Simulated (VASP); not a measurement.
A VASP calculation is set up with these files.

**INCAR**
```
SYSTEM = HoN
PREC = Accurate
ENCUT = 520
EDIFF = 1E-6
NELM = 100
ALGO = Normal
LREAL = .FALSE.
LASPH = .TRUE.
ISMEAR = 0
SIGMA = 0.05
LMAXMIX = 6
LWAVE = .FALSE.
LCHARG = .FALSE.
ISIF = 2
METAGGA = R2SCAN
LEPSILON = .TRUE.
```

**POSCAR**
```
HoN
1
    3.8022850000     0.0000000000     0.0000000000
    0.0000000000     3.8022850000     0.0000000000
    0.0000000000     0.0000000000     4.7911950000
Ho N
2 2
Direct
  0.5000000000   0.0000000000   0.2368000000
  0.0000000000   0.5000000000   0.7632000000
  0.0000000000   0.0000000000   0.0000000000
  0.5000000000   0.5000000000   0.0000000000
```

**KPOINTS**
```
Automatic mesh
0
Gamma
5 5 4
0 0 0
```

POTCAR, in this order: Ho_3 N (PBE.64 set). Program: vasp_std.

The run wrote:

File standard output:
```
 POSCAR found type information on POSCAR HoN
 POSCAR found :  2 types and       4 ions
 Reading from existing POTCAR
 Reading from existing POTCAR

 -----------------------------------------------------------------------------
|                                                                             |
|               ----> ADVICE to this user running VASP <----                  |
|                                                                             |
|     You enforced a specific xc type in the INCAR file but a different       |
|     type was found in the POTCAR file.                                      |
|     I HOPE YOU KNOW WHAT YOU ARE DOING!                                     |
|                                                                             |
 -----------------------------------------------------------------------------

 LDA part: xc-table for (None), standard interpolation
 POSCAR, INCAR and KPOINTS ok, starting setup
 WAVECAR not read
 entering main loop
       N       E                     dE             d eps       ncg     rms          rms(c)
DAV:   1     0.212422018428E+03    0.21242E+03   -0.12275E+04   672   0.157E+03
DAV:   2    -0.593438219644E+02   -0.27177E+03   -0.26836E+03  1004   0.641E+02
DAV:   3    -0.101835416659E+03   -0.42492E+02   -0.39565E+02  1118   0.153E+02
DAV:   4    -0.103785671745E+03   -0.19503E+01   -0.19409E+01  1008   0.343E+01
DAV:   5    -0.103826046505E+03   -0.40375E-01   -0.40256E-01  1136   0.680E+00    0.527E+01
DAV:   6    -0.876449699282E+02    0.16181E+02   -0.63794E+01  1136   0.670E+01    0.295E+01
DAV:   7    -0.879728450346E+02   -0.32788E+00   -0.82688E+00  1084   0.202E+01    0.159E+01
DAV:   8    -0.877080362765E+02    0.26481E+00   -0.38233E+00  1104   0.126E+01    0.252E+00
DAV:   9    -0.876489986999E+02    0.59038E-01   -0.84008E-01  1108   0.645E+00    0.629E-01
DAV:  10    -0.876439678416E+02    0.50309E-02   -0.31433E-02   990   0.148E+00    0.257E-01
DAV:  11    -0.876447576926E+02   -0.78985E-03   -0.67042E-03  1144   0.557E-01    0.143E-01
DAV:  12    -0.876449077994E+02   -0.15011E-03   -0.24646E-03  1152   0.259E-01    0.121E-01
DAV:  13    -0.876447734592E+02    0.13434E-03   -0.82288E-04  1130   0.213E-01    0.112E-02
DAV:  14    -0.876447843291E+02   -0.10870E-04   -0.33053E-05   848   0.449E-02    0.108E-02
DAV:  15    -0.876447860921E+02   -0.17630E-05   -0.11490E-05   796   0.244E-02    0.612E-03
DAV:  16    -0.876447863621E+02   -0.26998E-06   -0.91978E-07   440   0.165E-02
   1 F= -.87644786E+02 E0= -.87643690E+02  d E =-.219356E-02

 -----------------------------------------------------------------------------
|                                                                             |
|     EEEEEEE  RRRRRR   RRRRRR   OOOOOOO  RRRRRR      ###     ###     ###     |
|     E        R     R  R     R  O     O  R     R     ###     ###     ###     |
|     E        R     R  R     R  O     O  R     R     ###     ###     ###     |
|     EEEEE    RRRRRR   RRRRRR   O     O  RRRRRR       #       #       #      |
|     E        R   R    R   R    O     O  R   R                               |
|     E        R    R   R    R   O     O  R    R      ###     ###     ###     |
|     EEEEEEE  R     R  R     R  OOOOOOO  R     R     ###     ###     ###     |
|                                                                             |
|     You have switched on METAGGA and linear-response routines. This         |
|     combination is currently not supported. If you have selected            |
|     LEPSILON=.TRUE., you can try using LCALCEPS=.TRUE. instead. In all      |
|     other cases, VASP will stop. SOOO sorry...                              |
|                                                                             |
|       ---->  I REFUSE TO CONTINUE WITH THIS SICK JOB ... BYE!!! <----       |
|                                                                             |
 -----------------------------------------------------------------------------
```

Q: From input and log, find the fault in this run and mend it.

A: The cause: LEPSILON was set with a meta-GGA. VASP stops with an error: You have switched on METAGGA and linear-response routines. This combination is currently not supported. If you have selected LEPSILON=.TRUE., you can try using LCALCEPS=.TRUE. instead. In all other cases, VASP will stop. SOOO sorry... ----> I REFUSE TO CONTINUE WITH THIS SICK JOB ... BYE!!! <---- To mend it, use a GGA with LEPSILON, or finite fields (LCALCEPS) with the meta-GGA. Both need a gapped crystal, though: PBE finds this cell metallic, so here neither would give a meaningful static dielectric constant, and LEPSILON is best left out. The plain static run on this cell (PBE GGA, plane waves, VASP's PBE PAW potentials (set 64)) converges, and its OSZICAR ends with
```
   1 F= -.28590083E+02 E0= -.28588396E+02  d E =-.337330E-02
```

The structure was generated: HoN was put into the litharge type (P4/nmm), which need not be its known phase. The cell was not relaxed at this level. The 4f electrons are frozen in the core of the lanthanide potential, so 4f levels, which can set the real gap, and their magnetism are missing.
